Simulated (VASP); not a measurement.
OSZICAR of a VASP run on IrO2:

**OSZICAR**
```
       N       E                     dE             d eps       ncg     rms          rms(c)
DAV:   1    -0.207645043972E+03   -0.20765E+03   -0.64862E-03  6808   0.286E-01    0.532E-01
DAV:   2    -0.207729961145E+03   -0.84917E-01   -0.32639E-01  6904   0.226E+00    0.381E+00
DAV:   3    -0.207641088712E+03    0.88872E-01   -0.22322E-01  6848   0.184E+00    0.208E-01
DAV:   4    -0.207643135624E+03   -0.20469E-02   -0.21004E-03  5330   0.149E-01    0.108E-01
DAV:   5    -0.207643261202E+03   -0.12558E-03   -0.18908E-04  5432   0.618E-02    0.802E-02
DAV:   6    -0.207643258377E+03    0.28247E-05   -0.31526E-05  5736   0.265E-02    0.595E-02
DAV:   7    -0.207643252308E+03    0.60696E-05   -0.15908E-05  4392   0.181E-02    0.408E-02
DAV:   8    -0.207643249210E+03    0.30974E-05   -0.74614E-06  3136   0.129E-02    0.230E-02
DAV:   9    -0.207643249074E+03    0.13627E-06   -0.43380E-06  2872   0.979E-03
   1 F= -.20764325E+03 E0= -.20763879E+03  d E =-.133742E-01
```

**Question.** Which electronic solver shows in the log?

**Answer.** It is blocked Davidson (ALGO = Normal, or the opening steps of other solvers). The INCAR had ALGO = Normal.

**Question.** Can the final energy be trusted as converged?

**Answer.** Self-consistency was reached. It stopped with EDIFF = 1E-6, NELM = 100 (PBE GGA, plane waves, VASP's PBE PAW potentials (set 64)). This was a single-point run with the atoms held fixed, so the energy is not that of a relaxed slab: forces of up to 0.51 eV/Å remain.

The cell is a thin slab with vacuum, built from IrO2 (rutile): (110) face.
